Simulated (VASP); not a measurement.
Given:

```
CELL_PARAMETERS angstrom
      0.00000     3.01000     3.01000
      3.01000     0.00000     3.01000
      3.01000     3.01000     0.00000
ATOMIC_POSITIONS crystal
  Sr 0.00000 0.00000 0.00000
  S  0.50000 0.50000 0.50000
```

Method: G0W0 on PBE orbitals, VASP's PBE PAW potentials (set 64) (plane waves; VASP). Numerical set-up: PREC = Normal, 500 eV cut-off, 4×4×4 Γ-centred mesh, Gaussian smearing of 0.010 eV, potentials Sr_sv_GW S_GW.

The mesh is coarse and the basis finite, so the quasiparticle values are not converged.

NBANDS = 160, ENCUTGW = 200 eV, NOMEGA = 64. The PBE levels (eV) that the step starts from are:

```
state                            KS energy  filling
-------------------------------  ---------  -------
k1 (0.00, 0.00, 0.00), band 5        -7.96        2
k1 (0.00, 0.00, 0.00), band 6         2.84        2
k1 (0.00, 0.00, 0.00), band 7         2.84        2
k1 (0.00, 0.00, 0.00), band 8         2.84        2
k1 (0.00, 0.00, 0.00), band 9         6.52        0
k1 (0.00, 0.00, 0.00), band 10        7.27        0
k1 (0.00, 0.00, 0.00), band 11        7.27        0
k1 (0.00, 0.00, 0.00), band 12        7.27        0
k6 (-0.25, 0.25, 0.00), band 5       -7.33        2
k6 (-0.25, 0.25, 0.00), band 6        0.83        2
k6 (-0.25, 0.25, 0.00), band 7        1.85        2
k6 (-0.25, 0.25, 0.00), band 8        1.97        2
k6 (-0.25, 0.25, 0.00), band 9        8.00        0
k6 (-0.25, 0.25, 0.00), band 10       8.67        0
k6 (-0.25, 0.25, 0.00), band 11       8.84        0
k6 (-0.25, 0.25, 0.00), band 12       9.46        0
k8 (-0.25, 0.50, 0.25), band 5       -7.43        2
k8 (-0.25, 0.50, 0.25), band 6        1.54        2
k8 (-0.25, 0.50, 0.25), band 7        1.72        2
k8 (-0.25, 0.50, 0.25), band 8        1.72        2
k8 (-0.25, 0.50, 0.25), band 9        7.76        0
k8 (-0.25, 0.50, 0.25), band 10       7.76        0
k8 (-0.25, 0.50, 0.25), band 11       9.52        0
k8 (-0.25, 0.50, 0.25), band 12      10.05        0
```

Give the quasiparticle energies and renormalisation factors Z.

```csv
state,QP energy (eV),Z
"k1 (0.00, 0.00, 0.00), band 5",-8.90,0.69
"k1 (0.00, 0.00, 0.00), band 6",1.82,0.76
"k1 (0.00, 0.00, 0.00), band 7",1.82,0.76
"k1 (0.00, 0.00, 0.00), band 8",1.82,0.76
"k1 (0.00, 0.00, 0.00), band 9",6.86,0.80
"k1 (0.00, 0.00, 0.00), band 10",8.00,0.79
"k1 (0.00, 0.00, 0.00), band 11",8.00,0.79
"k1 (0.00, 0.00, 0.00), band 12",8.00,0.79
"k6 (-0.25, 0.25, 0.00), band 5",-8.28,0.71
"k6 (-0.25, 0.25, 0.00), band 6",-0.32,0.74
"k6 (-0.25, 0.25, 0.00), band 7",0.80,0.75
"k6 (-0.25, 0.25, 0.00), band 8",0.88,0.75
"k6 (-0.25, 0.25, 0.00), band 9",8.60,0.78
"k6 (-0.25, 0.25, 0.00), band 10",9.33,0.78
"k6 (-0.25, 0.25, 0.00), band 11",9.69,0.78
"k6 (-0.25, 0.25, 0.00), band 12",10.30,0.78
"k8 (-0.25, 0.50, 0.25), band 5",-8.33,0.70
"k8 (-0.25, 0.50, 0.25), band 6",0.45,0.74
"k8 (-0.25, 0.50, 0.25), band 7",0.60,0.75
"k8 (-0.25, 0.50, 0.25), band 8",0.60,0.75
"k8 (-0.25, 0.50, 0.25), band 9",8.38,0.78
"k8 (-0.25, 0.50, 0.25), band 10",8.38,0.78
"k8 (-0.25, 0.50, 0.25), band 11",10.36,0.79
"k8 (-0.25, 0.50, 0.25), band 12",11.15,0.78
```
On the mesh the gap opens from 2.48 to 3.96 eV.

The compound is SrS in the rock salt structure. The cell was not relaxed at this level. The k-mesh is coarse (spacing up to 0.45 per Å, 2π included), so the numbers may not be converged in it.
